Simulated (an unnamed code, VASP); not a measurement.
# Two plane-wave programs on TaTe

```
CELL_PARAMETERS angstrom
0.00000 2.85443 2.85443
2.85443 0.00000 2.85443
2.85443 2.85443 0.00000
ATOMIC_POSITIONS crystal
Ta 0.00000 0.00000 0.00000
Te 0.50000 0.50000 0.50000
```

Alike in both runs: functional PBE; k mesh 12 × 12 × 12; occupations fermi-dirac, width 0.15 eV; no spin polarisation.

The unnamed code relaxed the structure, and its values are those at the end. VASP's run is a single point on that final structure, the one shown.

```csv
,VASP,unnamed code
version,VASP 6.6.1,unnamed code
potentials or method,"VASP PAW PBE potentials, release 64 (Ta_pv, Te)","scalar-relativistic, plane waves, PAW"
plane-wave cutoff (eV),520,420
valence electrons in the cell,17,29
```

|  | VASP | unnamed code | unnamed code less VASP |
| --- | --- | --- | --- |
| gap on the k mesh at the Fermi level (eV) | none | none | - |
| pressure (GPa) | 0.0 | 0.0 | -0.04 |

A gap of «none» marks a metal or a gap that the smearing closes. The two sets of potentials don't hold the same shells in valence.

Spin-orbit coupling is left out, which matters for the levels of Ta, Te.
